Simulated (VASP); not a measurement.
# MgSc in VASP: a series of runs

MgSc is run at these levels: PBEsol; tasks: single point.

Program: VASP 6.6.1. These are calculated values, not measurements. Logs are shortened: lines on timing, memory, paths and dates and some standing lists are left out, and cuts for length are marked.

## (1) The cell of the first run

The cell holds a slab with vacuum, 2 atoms: a = 3.283 Å, b = 3.283 Å, c = 13.322 Å, α = 90.00°, β = 90.00°, γ = 90.00°.

## (2) Single point, PBEsol

INCAR

```
SYSTEM = MgSc
  PREC = Accurate
  ENCUT = 520
  EDIFF = 1E-6
  ISMEAR = 0
  SIGMA = 0.1
  LREAL = .FALSE.
  LASPH = .TRUE.
  NELM = 100
  ALGO = Normal
  ISIF = 2
  LWAVE = .FALSE.
  LCHARG = .FALSE.
  LDIPOL = .TRUE.
  IDIPOL = 3
  DIPOL = 0.5 0.5 0.500
  GGA = PS
  NBANDS = 14
```

KPOINTS

```
regular mesh
0
G
  6 6 1
  0 0 0
```

POSCAR

```
MgSc
1.0
    3.2834400000      0.0000000000      0.0000000000
    0.0000000000      3.2834400000      0.0000000000
    0.0000000000      0.0000000000     13.3217400000
Mg Sc
1 1
Direct
    0.0000000000      0.0000000000      0.4128588600
    0.5000000000      0.5000000000      0.5871411400
```

Potentials or basis: VASP PAW PBE potentials, release 64 (Mg, Sc_sv).

Command:

```sh
cat potpaw_PBE.64/Mg/POTCAR potpaw_PBE.64/Sc_sv/POTCAR > POTCAR
mpirun -np 1 vasp_std > vasp.out
```

OUTCAR:

```text
SYSTEM = MgSc
   PREC = Accurate
   ENCUT = 520
   EDIFF = 1E-6
   ISMEAR = 0
   LREAL = .FALSE.
   LASPH = .TRUE.
   NELM = 100
   ISIF = 2
   GGA = PS

 ion  position               nearest neighbor table
   1  0.000  0.000  0.413-   2 3.28   2 3.28   2 3.28   2 3.28
   2  0.500  0.500  0.587-   1 3.28   1 3.28   1 3.28   1 3.28

  LATTYP: Found a simple tetragonal cell.
 ALAT       =     3.2834400000
 C/A-ratio  =     4.0572509319

  Lattice vectors:

 A1 = (   3.2834400000,   0.0000000000,   0.0000000000)
 A2 = (   0.0000000000,   3.2834400000,   0.0000000000)
 A3 = (   0.0000000000,   0.0000000000,  13.3217400000)

Analysis of symmetry for initial positions (statically):
=====================================================================
 Subroutine PRICEL returns:
 Original cell was already a primitive cell.

 Routine SETGRP: Setting up the symmetry group for a
 simple tetragonal supercell.

 Subroutine GETGRP returns: Found  8 space group operations
 (whereof  8 operations were pure point group operations)
 out of a pool of 16 trial point group operations.

The static configuration has the point symmetry C_4v.

Analysis of symmetry for dynamics (positions and initial velocities):
=====================================================================
 Subroutine PRICEL returns:
 Original cell was already a primitive cell.

 Routine SETGRP: Setting up the symmetry group for a
 simple tetragonal supercell.

 Subroutine GETGRP returns: Found  8 space group operations
 (whereof  8 operations were pure point group operations)
 out of a pool of 16 trial point group operations.

The dynamic configuration has the point symmetry C_4v.

 Subroutine INISYM returns: Found  8 space group operations
 (whereof  8 operations are pure point group operations),
 and found     1 'primitive' translations

----------------------------------------------------------------------------------------

                                     Primitive cell

  volume of cell :     143.6214

  direct lattice vectors                    reciprocal lattice vectors
     3.283440000  0.000000000  0.000000000     0.304558634  0.000000000  0.000000000
     0.000000000  3.283440000  0.000000000     0.000000000  0.304558634  0.000000000
     0.000000000  0.000000000 13.321740000     0.000000000  0.000000000  0.075065269

  length of vectors
     3.283440000  3.283440000 13.321740000     0.304558634  0.304558634  0.075065269

  position of ions in fractional coordinates (direct lattice)
     0.000000000  0.000000000  0.412858860
     0.500000000  0.500000000  0.587141140

  ion indices of the primitive-cell ions
   primitive index   ion index
                 1           1
                 2           2

----------------------------------------------------------------------------------------

 KPOINTS: regular mesh

Automatic generation of k-mesh.
 Grid dimensions read from file:
 generate k-points for:    6    6    1

 Generating k-lattice:

  Cartesian coordinates                     Fractional coordinates (reciprocal lattice)
     0.050759772  0.000000000  0.000000000     0.166666667  0.000000000  0.000000000
     0.000000000  0.050759772  0.000000000     0.000000000  0.166666667  0.000000000
     0.000000000  0.000000000  0.075065269     0.000000000  0.000000000  1.000000000

  Length of vectors
     0.050759772  0.050759772  0.075065269

  Shift w.r.t. Gamma in fractional coordinates (k-lattice)
     0.000000000  0.000000000  0.000000000

 Subroutine IBZKPT returns following result:
 ===========================================

 Found     10 irreducible k-points:

 Following reciprocal coordinates:
            Coordinates               Weight
  0.000000  0.000000  0.000000      1.000000
  0.166667  0.000000  0.000000      4.000000
  0.333333  0.000000  0.000000      4.000000
  0.500000  0.000000  0.000000      2.000000
  0.166667  0.166667  0.000000      4.000000
  0.333333  0.166667  0.000000      8.000000
  0.500000  0.166667  0.000000      4.000000
  0.333333  0.333333  0.000000      4.000000
  0.500000  0.333333  0.000000      4.000000
  0.500000  0.500000  0.000000      1.000000
   k-points           NKPTS =     10   k-points in BZ     NKDIM =     10   number of bands    NBANDS=     14
   number of dos      NEDOS =    301   number of ions     NIONS =      2
   total plane-waves  NPLWV =  57600
   dimension x,y,z NGX =    24 NGY =   24 NGZ =  100
   dimension x,y,z NGXF=    48 NGYF=   48 NGZF=  200
   ions per type =               1   1
   NGX,Y,Z   is equivalent  to a cutoff of  12.15, 12.15, 12.48 a.u.
   NGXF,Y,Z  is equivalent  to a cutoff of  24.30, 24.30, 24.96 a.u.
 SYSTEM =  MgSc
   PREC   = accura    normal or accurate (medium, high low for compatibility)
   ISTART =      0    job   : 0-new  1-cont  2-samecut
   ICHARG =      2    charge: 1-file 2-atom 10-const
   ISPIN  =      1    spin polarized calculation?
   LNONCOLLINEAR =      F non collinear calculations
   LSORBIT =      F    spin-orbit coupling
   LASPH  =      T    aspherical Exc in radial PAW
   ENCUT  =  520.0 eV  38.22 Ry    6.18 a.u.   6.11  6.11 24.77*2*pi/ulx,y,z
   NELM   =    100;   NELMIN=  2; NELMDL= -5     # of ELM steps
   EDIFF  = 0.1E-05   stopping-criterion for ELM
   LREAL  =      F    real-space projection
   EDIFFG = 0.1E-04   stopping-criterion for IOM
   NSW    =      0    number of steps for IOM
   IBRION =     -1    ionic relax: 0-MD 1-quasi-New 2-CG
   NFREE  =      0    steps in history (QN), initial steepest desc. (CG)
   ISIF   =      2    stress and relaxation
   ISYM   =      2    0-nonsym 1-usesym 2-fastsym
   POTIM  = 0.5000    time-step for ionic-motion
   TEBEG  =    0.0;   TEEND  =   0.0 temperature during run
   PSTRESS=    0.0 pullay stress
   NELECT =      13.0000    total number of electrons
   NUPDOWN=      -1.0000    fix difference up-down
   EMIN   =  10.00;   EMAX   =-10.00  energy-range for DOS
   EFERMI =   0.00;   METHOD = LEGACY
   ISMEAR =     0;   SIGMA  =   0.10  broadening in eV -4-tet -1-fermi 0-gaus
   EFERMI_NEDOS =   21; number of points for ismear=-14 and -15
   IALGO  =     38    algorithm
   IMIX   =      4    mixing-type and parameters
     AMIX     =   0.40;   BMIX     =  1.00
     AMIX_MAG =   1.60;   BMIX_MAG =  1.00
  volume/ion in A,a.u.               =      71.81       484.60
  Fermi-wavevector in a.u.,A,eV,Ry     =   0.735049  1.389041  7.351186  0.540297
  Thomas-Fermi vector in A             =   1.828151
   LORBIT       =      0    0 simple, 1 ext, 2 COOP (PROOUT), +10 PAW based schemes
   GGA     = PS    functional components
   LHFCALC =     F    Hartree Fock is set to
   AEXX    =    0.0000 exact exchange contribution
   IVDW    =     0    specifies the selected vdW correction
   LEPSILON=     F    determine dielectric tensor
   LRPA    =     F    only Hartree local field effects (RPA)
 non-spin polarized calculation
 Gauss-broadening in eV      SIGMA  =   0.10
  energy-cutoff  :      520.00
  volume of cell :      143.62
 maximum number of plane-waves:      3888
   NGX = 13   NGY = 13   NGZ = 49

 dipolmoment           0.000000      0.000000     -0.001220 electrons x Angstroem

 number of electron      12.9999997 magnetization

 dipolmoment           0.000000      0.000000      0.006604 electrons x Angstroem

 Free energy of the ion-electron system (eV)
  ---------------------------------------------------
  ext. energy  EPLUGINS =         0.00000000
  ---------------------------------------------------
  free energy    TOTEN  =        -6.74644170 eV

  energy without entropy =       -6.71034887  energy(sigma->0) =       -6.72839528

 E-fermi :  -0.9153     XC(G=0):  -4.4802

 val. band max:       -0.9228715078   @ k =   0.3333   0.1667   0.0000
 cond. band min:      -0.8961009910   @ k =   0.5000   0.5000   0.0000
 fundamental gap:      0.0267705169
 Fermi energy:        -0.9153161216

 k-point     1 :       0.0000    0.0000    0.0000
  band No.  band energies     occupation
      1     -50.9381      2.00000
      2     -29.7576      2.00000
      3     -29.4843      2.00000
      4     -29.4843      2.00000
      5      -5.8763      2.00000
      6      -3.4636      2.00000
      7      -1.0284      1.89025
      8      -0.8809      0.62606
      9      -0.4003      0.00000
     10       1.0515      0.00000
     11       1.0515      0.00000
     12       1.8181      0.00000
     13       2.1369      0.00000
     14       2.7975      0.00000

 k-point     2 :       0.1667    0.0000    0.0000
  band No.  band energies     occupation
      1     -50.9336      2.00000
      2     -29.7525      2.00000
      3     -29.5335      2.00000
      4     -29.4802      2.00000
      5      -5.4799      2.00000
      6      -3.0598      2.00000
      7      -0.8801      0.61825
      8      -0.8050      0.11867
      9      -0.1966      0.00000
     10       0.9307      0.00000
     11       1.1008      0.00000
     12       1.5275      0.00000
     13       2.5836      0.00000
     14       3.0832      0.00000

 k-point     3 :       0.3333    0.0000    0.0000
  band No.  band energies     occupation
      1     -50.9245      2.00000
      2     -29.7421      2.00000
      3     -29.6307      2.00000
      4     -29.4719      2.00000
      5      -4.3564      2.00000
      6      -2.0365      2.00000
      7      -1.0978      1.99014
      8      -0.6581      0.00028
      9       0.1505      0.00000
     10       1.0212      0.00000
     11       1.0425      0.00000
     12       1.2101      0.00000
     13       2.4116      0.00000
     14       3.7888      0.00000
[... 86 lines left out ...]
 k-point     9 :       0.5000    0.3333    0.0000
  band No.  band energies     occupation
      1     -50.9066      2.00000
      2     -29.7224      2.00000
      3     -29.6610      2.00000
      4     -29.6088      2.00000
      5      -2.1226      2.00000
      6      -1.2556      2.00000
      7      -1.0669      1.96793
      8       0.0553      0.00000
      9       0.6632      0.00000
     10       0.7357      0.00000
     11       1.7618      0.00000
     12       2.2359      0.00000
     13       3.2884      0.00000
     14       4.5222      0.00000

 k-point    10 :       0.5000    0.5000    0.0000
  band No.  band energies     occupation
      1     -50.9021      2.00000
      2     -29.7175      2.00000
      3     -29.6551      2.00000
      4     -29.6551      2.00000
      5      -2.0018      2.00000
      6      -0.8961      0.78582
      7      -0.8961      0.78582
      8       0.2923      0.00000
      9       1.2835      0.00000
     10       1.2835      0.00000
     11       2.4415      0.00000
     12       2.5484      0.00000
     13       3.0648      0.00000
     14       3.5586      0.00000

------------------------ aborting loop because EDIFF is reached ----------------------------------------

 vacuum level on the upper side and lower side of the slab       (xc-potential included)        -0.729         0.911

  FORCE on cell =-STRESS in cart. coord.  units (eV):
  Direction    XX          YY          ZZ          XY          YZ          ZX
  --------------------------------------------------------------------------------------
  -------------------------------------------------------------------------------------
  Total       -2.0046080     -2.0046080     -1.4957692      0.0000000     -0.0000000      0.0000000
  in kB      -22.3625294    -22.3625294    -16.6861463      0.0000000     -0.0000000      0.0000000
  external PRESSURE =     -20.4704017 kB  Pullay stress =       0.0000000 kB

 VOLUME and BASIS-vectors are now :
 -----------------------------------------------------------------------------
  energy-cutoff  :      520.00
  volume of cell :      143.62
      direct lattice vectors                 reciprocal lattice vectors
     3.283440000  0.000000000  0.000000000     0.304558634  0.000000000  0.000000000
     0.000000000  3.283440000  0.000000000     0.000000000  0.304558634  0.000000000
     0.000000000  0.000000000 13.321740000     0.000000000  0.000000000  0.075065269

 POSITION                                       TOTAL-FORCE (eV/Angst)
 -----------------------------------------------------------------------------------
      0.00000      0.00000      5.50000         0.000000     -0.000000      0.641587
      1.64172      1.64172      7.82174         0.000000      0.000000     -0.641587
 -----------------------------------------------------------------------------------
    total drift:                                0.000000     -0.000000     -0.000256

  FREE ENERGIE OF THE ION-ELECTRON SYSTEM (eV)
  ---------------------------------------------------
  free  energy   TOTEN  =        -6.7464417006 eV

  energy  without entropy=       -6.7103488680  energy(sigma->0) =       -6.72839528

 vacuum level on the upper side and lower side of the slab         1.464         3.249
```

It took 16 s on 1 thread of Intel Xeon 6975P-C (Granite Rapids), shared host; peak memory 0.23 GiB.

Results:

- Free energy: -6.7464 eV
- Largest force: 0.642 eV/Å
- Band gap on the k mesh: zero (an odd number of electrons leaves a band half filled)

Forces on the atoms (eV/Å):
```
Mg   0.000  0.000  0.642
Sc   0.000  0.000 -0.642
```

Caveat: the PAW data sets were made with another functional, which shifts forces and pressure a little.

(Part 1 of 2 ends here.)
